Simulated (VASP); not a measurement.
Method: PBE GGA, VASP's PBE PAW potentials (set 64) (plane waves; VASP).

VASP input:

### POSCAR
```
Y27N27
1.0
  0.0000000000   7.3545818831   7.3545818831
  7.3545818831   0.0000000000   7.3545818831
  7.3545818831   7.3545818831   0.0000000000
Y N
27 27
Cartesian
  0.0000000000   0.0000000000   0.0000000000
  9.8061067259   9.8061067259  14.7091637662
 12.2576389234  12.2576389234  14.7091637662
  2.4515248428   0.0000000000   2.4515248428
  4.9030496857   9.8061067259   9.8061067259
  7.3545818831  12.2576389234   9.8061067259
  4.9030570403   0.0000000000   4.9030570403
  7.3545818831   9.8061067259  12.2576389234
  9.8061140805  12.2576389234  12.2576389234
  0.0000000000   2.4515248428   2.4515248428
  9.8061067259   4.9030496857   9.8061067259
 12.2576389234   7.3545818831   9.8061067259
  2.4515248428   2.4515248428   4.9030496857
  4.9030496857   4.9030496857   4.9030496857
  7.3545818831   7.3545818831   4.9030496857
  4.9030570403   2.4515248428   7.3545818831
  7.3545818831   4.9030496857   7.3545818831
  9.8061140805   7.3545818831   7.3545818831
  0.0000000000   4.9030570403   4.9030570403
  9.8061067259   7.3545818831  12.2576389234
 12.2576389234   9.8061140805  12.2576389234
  2.4515248428   4.9030570403   7.3545818831
  4.9030496857   7.3545818831   7.3545818831
  7.3545818831   9.8061140805   7.3545818831
  4.9030570403   4.9030570403   9.8061140805
  7.3545818831   7.3545818831   9.8061140805
  9.8061140805   9.8061140805   9.8061140805
  2.4515321974   2.4515321974   2.4515321974
  4.9030570403   4.9030570403   2.4515321974
  7.3545818831   7.3545818831   2.4515321974
  4.9030570403   2.4515321974   4.9030570403
  7.3545818831   4.9030570403   4.9030570403
  9.8061067259   7.3545818831   4.9030570403
  7.3545818831   2.4515321974   7.3545818831
  9.8061067259   4.9030570403   7.3545818831
 12.2576315688   7.3545818831   7.3545818831
  2.4515321974   4.9030570403   4.9030570403
  4.9030570403   7.3545818831   4.9030570403
  7.3545818831   9.8061067259   4.9030570403
  4.9030570403   4.9030570403   7.3545818831
  7.3545818831   7.3545818831   7.3545818831
  9.8061067259   9.8061067259   7.3545818831
  7.3545818831   4.9030570403   9.8061067259
  9.8061067259   7.3545818831   9.8061067259
 12.2576315688   9.8061067259   9.8061067259
  2.4515321974   7.3545818831   7.3545818831
  4.9030570403   9.8061067259   7.3545818831
  7.3545818831  12.2576315688   7.3545818831
  4.9030570403   7.3545818831   9.8061067259
  7.3545818831   9.8061067259   9.8061067259
  9.8061067259  12.2576315688   9.8061067259
  7.3545818831   7.3545818831  12.2576315688
  9.8061067259   9.8061067259  12.2576315688
 12.2576315688  12.2576315688  12.2576315688
```

**INCAR**
```
SYSTEM  =  Y27N27
PREC  =  Normal; ENCUT  =  400; LREAL  =  Auto
LASPH  =  T; SYMPREC  =  1E-4
EDIFF  =  1E-5; NELM  =  100; NELMIN  =  4
ALGO  =  Fast; LMAXMIX  =  4
ISMEAR  =  0; SIGMA  =  0.05
GGA  =  PE
IBRION  =  2; NSW  =  20; ISIF  =  2
EDIFFG  =  -0.03
LWAVE  =  T; LCHARG  =  F
```

**KPOINTS**
```
Automatic mesh
0
Gamma
1 1 1
0 0 0
```

POTCAR, in this order: Y_sv N (PBE.64 set). Program: vasp_gam.

What VASP printed:

**OSZICAR**
```
       N       E                     dE             d eps       ncg     rms          rms(c)
DAV:   1     0.433592214098E+04    0.43359E+04   -0.21420E+05   520   0.145E+03
DAV:   2    -0.169172431589E+02   -0.43528E+04   -0.41661E+04   692   0.450E+02
DAV:   3    -0.546685954789E+03   -0.52977E+03   -0.50788E+03   672   0.128E+02
DAV:   4    -0.588609370630E+03   -0.41923E+02   -0.41845E+02   744   0.300E+01
DAV:   5    -0.590438028540E+03   -0.18287E+01   -0.18280E+01   768   0.691E+00    0.161E+02
RMM:   6    -0.479961429668E+03    0.11048E+03   -0.54034E+02   561   0.269E+01    0.161E+02
RMM:   7    -0.484682185976E+03   -0.47208E+01   -0.73366E+01   614   0.126E+01    0.132E+02
RMM:   8    -0.490710486020E+03   -0.60283E+01   -0.62804E+01   676   0.760E+00    0.164E+01
RMM:   9    -0.487574545929E+03    0.31359E+01   -0.41372E+01   615   0.720E+00    0.100E+01
RMM:  10    -0.486672749383E+03    0.90180E+00   -0.33388E+00   629   0.258E+00    0.705E+00
RMM:  11    -0.486920435925E+03   -0.24769E+00   -0.98518E-01   735   0.110E+00    0.944E+00
RMM:  12    -0.486694241771E+03    0.22619E+00   -0.16543E+00   672   0.133E+00    0.407E+00
RMM:  13    -0.486734213759E+03   -0.39972E-01   -0.56947E-01   685   0.881E-01    0.309E+00
RMM:  14    -0.486757688669E+03   -0.23475E-01   -0.16442E-01   738   0.419E-01    0.265E+00
RMM:  15    -0.486763168193E+03   -0.54795E-02   -0.21072E-02   763   0.159E-01    0.280E+00
RMM:  16    -0.486719062890E+03    0.44105E-01   -0.75244E-02   731   0.401E-01    0.110E+00
RMM:  17    -0.486709946954E+03    0.91159E-02   -0.41974E-02   679   0.299E-01    0.257E-01
RMM:  18    -0.486710167485E+03   -0.22053E-03   -0.45708E-03   740   0.957E-02    0.205E-01
RMM:  19    -0.486710138621E+03    0.28864E-04   -0.12936E-02   760   0.121E-01    0.667E-01
RMM:  20    -0.486709831933E+03    0.30669E-03   -0.59304E-03   665   0.101E-01    0.125E-01
RMM:  21    -0.486709716505E+03    0.11543E-03   -0.49254E-04   660   0.356E-02    0.106E-01
RMM:  22    -0.486709728978E+03   -0.12472E-04   -0.23410E-04   562   0.163E-02    0.885E-02
RMM:  23    -0.486709727960E+03    0.10180E-05   -0.35677E-05   394   0.909E-03
   1 F= -.48670973E+03 E0= -.48670973E+03  d E =-.486710E+03
```

### OUTCAR
```
------------------------ aborting loop because EDIFF is reached ----------------------------------------
  FORCE on cell =-STRESS in cart. coord.  units (eV):
  Direction    XX          YY          ZZ          XY          YZ          ZX
  --------------------------------------------------------------------------------------
  Total       -2.4038848     -2.4038848     -2.4038848      0.0000000      0.0000000     -0.0000000
  in kB       -4.8408350     -4.8408350     -4.8408350      0.0000000      0.0000000     -0.0000000
  external PRESSURE =      -4.8408350 kB  Pullay stress =       0.0000000 kB
  volume of cell :      795.62
      direct lattice vectors                 reciprocal lattice vectors
     0.000000000  7.354581883  7.354581883    -0.067984830  0.067984830  0.067984830
     7.354581883  0.000000000  7.354581883     0.067984830 -0.067984830  0.067984830
     7.354581883  7.354581883  0.000000000     0.067984830  0.067984830 -0.067984830
 POSITION                                       TOTAL-FORCE (eV/Angst)
 -----------------------------------------------------------------------------------
      0.00000      0.00000      0.00000        -0.000000     -0.000000     -0.000000
      2.45152      2.45152      0.00000         0.000000      0.000000     -0.000000
      4.90306      4.90306      0.00000        -0.000000     -0.000000     -0.000000
      2.45152      0.00000      2.45152        -0.000000      0.000000      0.000000
      4.90305      2.45152      2.45152         0.000000      0.000000     -0.000000
      7.35458      4.90306      2.45152        -0.000000      0.000000      0.000000
      4.90306      0.00000      4.90306         0.000000     -0.000000      0.000000
      7.35458      2.45152      4.90306         0.000000      0.000000     -0.000000
      9.80611      4.90306      4.90306        -0.000000     -0.000000      0.000000
      0.00000      2.45152      2.45152        -0.000000     -0.000000     -0.000000
      2.45152      4.90305      2.45152         0.000000      0.000000      0.000000
      4.90306      7.35458      2.45152        -0.000000     -0.000000     -0.000000
      2.45152      2.45152      4.90305        -0.000000      0.000000      0.000000
      4.90305      4.90305      4.90305         0.000000      0.000000     -0.000000
      7.35458      7.35458      4.90305        -0.000000      0.000000      0.000000
      4.90306      2.45152      7.35458         0.000000      0.000000      0.000000
      7.35458      4.90305      7.35458         0.000000     -0.000000      0.000000
      9.80611      7.35458      7.35458         0.000000      0.000000      0.000000
      0.00000      4.90306      4.90306        -0.000000     -0.000000     -0.000000
      2.45152      7.35458      4.90306         0.000000      0.000000     -0.000000
      4.90306      9.80611      4.90306        -0.000000     -0.000000     -0.000000
      2.45152      4.90306      7.35458         0.000000     -0.000000      0.000000
      4.90305      7.35458      7.35458         0.000000      0.000000     -0.000000
      7.35458      9.80611      7.35458         0.000000      0.000000      0.000000
      4.90306      4.90306      9.80611        -0.000000     -0.000000      0.000000
      7.35458      7.35458      9.80611         0.000000      0.000000      0.000000
      9.80611      9.80611      9.80611         0.000000      0.000000     -0.000000
      2.45153      2.45153      2.45153        -0.000000     -0.000000     -0.000000
      4.90306      4.90306      2.45153        -0.000000     -0.000000      0.000000
      7.35458      7.35458      2.45153         0.000000      0.000000     -0.000000
      4.90306      2.45153      4.90306         0.000000     -0.000000      0.000000
      7.35458      4.90306      4.90306         0.000000     -0.000000      0.000000
      9.80611      7.35458      4.90306        -0.000000      0.000000     -0.000000
      7.35458      2.45153      7.35458         0.000000     -0.000000     -0.000000
      9.80611      4.90306      7.35458        -0.000000     -0.000000     -0.000000
     12.25763      7.35458      7.35458         0.000000     -0.000000      0.000000
      2.45153      4.90306      4.90306        -0.000000      0.000000     -0.000000
      4.90306      7.35458      4.90306        -0.000000      0.000000     -0.000000
      7.35458      9.80611      4.90306         0.000000     -0.000000     -0.000000
      4.90306      4.90306      7.35458         0.000000      0.000000     -0.000000
      7.35458      7.35458      7.35458         0.000000      0.000000     -0.000000
      9.80611      9.80611      7.35458        -0.000000     -0.000000     -0.000000
      7.35458      4.90306      9.80611        -0.000000     -0.000000      0.000000
      9.80611      7.35458      9.80611        -0.000000      0.000000      0.000000
     12.25763      9.80611      9.80611         0.000000      0.000000      0.000000
      2.45153      7.35458      7.35458        -0.000000     -0.000000     -0.000000
      4.90306      9.80611      7.35458        -0.000000      0.000000      0.000000
      7.35458     12.25763      7.35458         0.000000     -0.000000     -0.000000
      4.90306      7.35458      9.80611         0.000000      0.000000      0.000000
      7.35458      9.80611      9.80611         0.000000      0.000000      0.000000
      9.80611     12.25763      9.80611        -0.000000     -0.000000     -0.000000
      7.35458      7.35458     12.25763        -0.000000      0.000000     -0.000000
      9.80611      9.80611     12.25763        -0.000000      0.000000     -0.000000
     12.25763     12.25763     12.25763         0.000000     -0.000000      0.000000
 -----------------------------------------------------------------------------------
    total drift:                                0.000000      0.000000      0.000000
  FREE ENERGIE OF THE ION-ELECTRON SYSTEM (eV)
  ---------------------------------------------------
  free  energy   TOTEN  =      -486.7097279597 eV

  energy  without entropy=     -486.7097279597  energy(sigma->0) =     -486.70972796

 reached required accuracy - stopping structural energy minimisation
```
(Selected blocks of OUTCAR.)

At this cut-off the stress carries a Pulay error, which pulls relaxed volumes low. The supercell is sampled at Γ alone, which is coarse: total energies, pressure and levels can be off, energies of defects by several tenths of an eV.

The cell is a supercell, built from a database entry that may be metastable or hypothetical.
